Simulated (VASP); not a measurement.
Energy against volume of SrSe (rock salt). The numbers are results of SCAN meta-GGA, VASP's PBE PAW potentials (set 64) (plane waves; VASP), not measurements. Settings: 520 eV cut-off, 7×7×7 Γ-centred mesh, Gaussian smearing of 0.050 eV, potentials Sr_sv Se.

```json
[
 {"V (Å³/atom)": "29.882", "E (eV/atom)": "-23.51575"},
 {"V (Å³/atom)": "30.806", "E (eV/atom)": "-23.51992"},
 {"V (Å³/atom)": "31.730", "E (eV/atom)": "-23.51625"},
 {"V (Å³/atom)": "32.654", "E (eV/atom)": "-23.50582"}
]
```

Problem. Fit these four points and predict the energy of the run at 28.958 Å³/atom.

Solution. A cubic in V^(−2/3), the third-order Birch-Murnaghan form, passes through the four points with V0 = 30.81 Å³/atom and B0 = 45 GPa, and gives -23.5025 eV/atom there. The run gave -23.5026 eV/atom, -0.1 meV/atom from the fit; all five points give B0 = 45 GPa.

The compound is SrSe in the rock salt structure. It was relaxed first.
